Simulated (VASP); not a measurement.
```xyz
3
Lattice="-1.5031 1.5031 6.0343 1.5031 -1.5031 6.0343 1.5031 1.5031 -6.0343" Properties=species:S:1:pos:R:3 pbc="T T T"
Ti     0.0000     0.0000     3.9644
Ti     0.0000     0.0000     8.1042
Ag     0.0000     0.0000     0.0000
```

Level of theory: PBEsol GGA, VASP's PBE PAW potentials (set 64) (plane waves; VASP). Run with 300 eV cut-off, 11×11×11 Γ-centred mesh, Gaussian smearing of 0.27 eV, potentials Ti_sv Ag.

At this cut-off the stress carries a Pulay error, which pulls relaxed volumes low. Energy and stress use the plane-wave basis of the starting cell.

Question: The ions, cell shape and volume are relaxed. Give the cell that the relaxation ends in.

Answer: 
```xyz
3
Lattice="-1.4346 1.4346 6.0182 1.4346 -1.4346 6.0182 1.4346 1.4346 -6.0182" Properties=species:S:1:pos:R:3 pbc="T T T"
Ti     0.0000     0.0000     3.9556
Ti     0.0000     0.0000     8.0808
Ag     0.0000     0.0000     0.0000
```
Space group I4/mmm (139), at a tolerance of 0.03 Å.

Question: How do energy and volume change from the first to the last step?

Answer: The energy (σ→0) changes by -54.3 meV/atom and the volume by -9.2 %, in 14 ionic steps.

| step | E(σ→0) (eV) | max force (eV/Å) | pressure (GPa) | volume (Å³) |
|---|---|---|---|---|
| 1 | -20.0619 | 0.079 | -9.54 | 54.54 |
| 2 | -20.1329 | 0.302 | 9.60 | 46.44 |
| 3 | -20.2229 | 0.143 | -0.06 | 49.72 |
| 4 | -20.2229 | 0.148 | 0.13 | 49.62 |
| 5 | -20.2244 | 0.036 | 0.17 | 49.56 |
| 6 | -20.2239 | 0.084 | 0.21 | 49.50 |
| 7 | -20.2243 | 0.074 | -0.17 | 49.65 |
| 8 | -20.2238 | 0.064 | -0.74 | 49.87 |
| 9 | -20.2242 | 0.045 | -0.58 | 49.80 |
| 10 | -20.2245 | 0.013 | -0.29 | 49.67 |
| 11 | -20.2244 | 0.002 | -0.15 | 49.62 |
| 12 | -20.2245 | 0.001 | -0.15 | 49.59 |
| 13 | -20.2248 | 0.005 | 0.17 | 49.50 |
| 14 | -20.2247 | 0.003 | 0.06 | 49.54 |

The structure comes from a computed database's Ti2Ag entry (I4/mmm); how it stands against other phases isn't given here. The starting cell was scaled from that entry's, so the changes in energy and volume partly reflect the scaling, not only the functional. Symmetry was kept, so distortions that lower it aren't found. The run is one of a series of settings (EDIFFG = -0.01, IBRION = 2, ISIF = 3, NSW = 50 against the base run), some of them coarse on purpose. The electron count is odd and the run is not spin-polarised, which forces a metal.
